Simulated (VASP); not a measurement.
An input for the unnamed code (written as the equivalent of a VASP run, and not itself run):

Unnamed-code input:
```yaml
crystal:
  lattice:
    - [1.2550000, -2.1737240, 0.0000000]
    - [1.2550000, 2.1737240, 0.0000000]
    - [0.0000000, 0.0000000, 4.0700000]
  atoms:
    - { symbol: Co, position: [0.3468340, 0.6903840, 0.2576740], spin: 2 }
    - { symbol: Co, position: [0.6531660, 0.3096160, 0.7423260], spin: 2 }
kpoints:
  mp_grid: { grid: [13, 13, 7] }
hamiltonian:
  xc: pbe
  pseudopotentials: { kind: paw }
magnetization: { spin_polarized: true }
scf:
  occupations: { method: fermi_dirac, width: 0.136 }
  max_iter: 100
output: { forces: true, stress: true, eigenvalues: true }
```

Question: Translate this input to VASP (INCAR, KPOINTS, POSCAR, choice of POTCAR).

Answer: This is not unique; one that fits is 
File POSCAR:
```
Co
1.0
  1.2550000000  -2.1737240000   0.0000000000
  1.2550000000   2.1737240000   0.0000000000
  0.0000000000   0.0000000000   4.0700000000
Co
2
Direct
  0.3468340000   0.6903840000   0.2576740000
  0.6531660000   0.3096160000   0.7423260000
```

INCAR:
```
LWAVE=.False.
GGA=PE   # PBE
ISMEAR=-1   # Fermi-Dirac
ISPIN=2   # spin-polarised
PREC=Accurate
LMAXMIX=4
LORBIT=11   # lm-projected
ALGO=Normal
LREAL=.False.
ENCUT=300   # plane-wave cut-off (eV)
LCHARG=.False.
EDIFF=1E-6   # SCF stop (eV)
MAGMOM=2.0 2.0
ISIF=2   # forces and stress, cell fixed
LASPH=.True.
SYSTEM=Co
NELM=100   # most electronic steps
SIGMA=0.136
```

File KPOINTS:
```
Automatic mesh
0
Gamma
13 13 7
0 0 0
```

POTCAR, in this order: Co (PBE.64 set). Program: vasp_std.

Limits of the translation: each code has its own PAW files, so the cut-off isn't converted (ENCUT is set for VASP's; basis.ecutwfc is left out, and the unnamed code then takes the one that its files recommend); the unnamed code stops its SCF on the density residual and VASP on the energy change (EDIFF).

The structure is a typed Co crystal (P6_3/mmc). The cell was not relaxed at this level, atoms are displaced from their ideal sites.
